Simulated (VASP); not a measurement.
A convergence study with VASP on KTaO₃ (cubic perovskite): one setting is varied, all else stays as given below, so the limit is that of these other settings.

```
CELL_PARAMETERS angstrom
      3.99000     0.00000     0.00000
      0.00000     3.99000     0.00000
      0.00000     0.00000     3.99000
ATOMIC_POSITIONS crystal
  K  0.00000 0.00000 0.00000
  Ta 0.50000 0.50000 0.50000
  O  0.50000 0.00000 0.50000
  O  0.00000 0.50000 0.50000
  O  0.50000 0.50000 0.00000
```

Computed with PBEsol GGA, VASP's PBE PAW potentials (set 64) (plane waves; VASP 6.6.1). The tightest run used: 700 eV cut-off, 14×14×14 Γ-centred mesh, Gaussian smearing of 0.050 eV, potentials K_sv Ta_pv O.

Gaps are read on the run's mesh, which can miss a band edge.

| setting | E (eV/atom) | pressure (GPa) | gap on the mesh (eV) | irreducible k-points |
|---|---|---|---|---|
| 2×2×2 mesh | -8.3780 | 1.90 | 1.727 | 4 |
| 3×3×3 mesh | -8.5583 | 0.10 | 2.301 | 4 |
| 4×4×4 mesh | -8.5822 | -0.13 | 2.066 | 10 |

### Question
These are the cheaper rows. Estimate the results at 14×14×14 mesh, and how far the last row shown lies from them.

### Answer

```csv
quantity,tightest run,last row shown is off by
E (eV/atom),-8.5875,0.0053
pressure (GPa),-0.16,0.04
gap on the mesh (eV),2.085,-0.019
```

The compound is KTaO3 in the cubic perovskite structure. The cell was not relaxed at this level.
